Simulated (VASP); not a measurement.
A 63-atom supercell of SiC (zinc blende) holds Cr on the Si site with a neighbouring C vacancy in charge state -1. It is relaxed twice with PBE, and its energy is then computed at each fixed geometry with the total moment held at 1 and at 3 μB. The numbers are results of HSE06 screened hybrid, VASP's PBE PAW potentials (set 64) (plane waves; VASP 6.6.1), not measurements. Settings: PREC = Normal, LREAL = Auto, ISYM = 0, NELECT = 261.0, EDIFF = 1E-5, 400 eV cut-off, 1×1×1 Γ-centred mesh, Gaussian smearing of 0.050 eV, potentials Si C Cr_pv.

The cell is charged, with a uniform compensating background. The supercell is sampled at Γ alone, which is coarse: total energies, pressure and levels can be off, energies of defects by several tenths of an eV.

### Question
Which spin state lies lower, and by how much?

### Answer
The state with 3 μB lies lower, by 0.24 eV.

The cell is a supercell with a defect, built from SiC (zinc blende). The cell's shape and the atoms' positions come from PBE, and the atoms aren't relaxed further with HSE06.
